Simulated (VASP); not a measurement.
Given:

```
CELL_PARAMETERS angstrom
      3.31610     0.00000     0.00000
      0.00000     3.31610     0.00000
      0.00000     0.00000     3.31610
ATOMIC_POSITIONS crystal
  Ba 0.00000 0.00000 0.00000
  O  0.50000 0.50000 0.50000
```

Level of theory: PBEsol GGA, VASP's PBE PAW potentials (set 64) (plane waves; VASP). Settings: 520 eV cut-off, 9×9×9 Γ-centred mesh, tetrahedra with Blöchl corrections, potentials Ba_sv O.

Problem. The job: BaO (relaxed from the CsCl type structure, space group Pm-3m), 2 atoms, PBEsol, static run, 520 eV, 9×9×9 Γ-centred mesh. Roughly how much core time does it take on a busy server core?

Solution. About 8 core-seconds (one run on a shared machine, a rough figure). It had 35 irreducible k-points, 12 bands, up to 1021 plane waves and 14 electronic steps.

The structure was generated: BaO was put into the CsCl type type (Pm-3m), which need not be its known phase. It was relaxed first, which changed the volume by -25 %.
